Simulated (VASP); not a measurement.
Given:

```
Yb
1.0
    0.00000     2.63909     2.63909
    2.63909     0.00000     2.63909
    2.63909     2.63909     0.00000
Yb
1
Cartesian
  2.63909   0.00000   2.63909
```

All values below come from PBEsol GGA, VASP's PBE PAW potentials (set 64) (plane waves; VASP). Settings: 520 eV cut-off, 10×10×10 Γ-centred mesh, tetrahedra with Blöchl corrections, potentials Yb_2.

The filled 4f shell of divalent Yb is frozen in the core of the potential, so the 4f levels are missing from the bands.

**Question.** The job: Yb (fcc), 1 atom, PBEsol, static run, 520 eV, 10×10×10 Γ-centred mesh. Roughly how much core time does it take on a busy server core?

**Answer.** About 7 core-seconds (one run on a shared machine, a rough figure). It had 47 irreducible k-points, 8 bands, up to 999 plane waves and 11 electronic steps.

The compound is Yb in the fcc structure. It was relaxed first, which changed the volume by -11 %.
